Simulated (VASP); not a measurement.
Elastic constants (GPa) of a crystal from PBEsol GGA, VASP's PBE PAW potentials (set 64) (VASP):

```csv
,xx,yy,zz,yz,xz,xy
xx,25.1,2.6,2.6,0.0,0.0,0.0
yy,2.6,25.1,2.6,0.0,0.0,0.0
zz,2.6,2.6,25.1,0.0,0.0,0.0
yz,0.0,0.0,0.0,2.2,0.0,0.0
xz,0.0,0.0,0.0,0.0,2.2,0.0
xy,0.0,0.0,0.0,0.0,0.0,2.2
```

Q: Work out the Voigt, Reuss and Hill moduli, Young's modulus and Poisson's ratio.

A: All eigenvalues are positive (smallest 2.2 GPa), so the crystal is elastically stable (against small uniform strains). K_V = (C11+C22+C33+2(C12+C13+C23))/9 = (75.3 + 2×7.8)/9 = 10.1 GPa; G_V = (75.3 − 7.8 + 3×6.6)/15 = 5.8 GPa. From the compliances, K_R = 10.1 GPa and G_R = 3.2 GPa. Hill: K = 10.1 GPa, G = 4.5 GPa, E = 9KG/(3K+G) = 11.8 GPa, ν = (3K−2G)/(2(3K+G)) = 0.305. K/G = 2.23, above Pugh's 1.75; universal anisotropy A^U = 3.97.

Q: With a density of 3.86 g/cm³, what are the mean sound speeds?

A: v_l = √((K+4G/3)/ρ) = 2.04 km/s and v_t = √(G/ρ) = 1.08 km/s. The crystal is CsI (space group Fm-3m), cubic.

This is CsI in the rock-salt structure, from a computed database; under ordinary conditions CsI has the CsCl structure (Pm-3m), whose elastic constants differ. It was relaxed first, which changed the volume by -6 %.
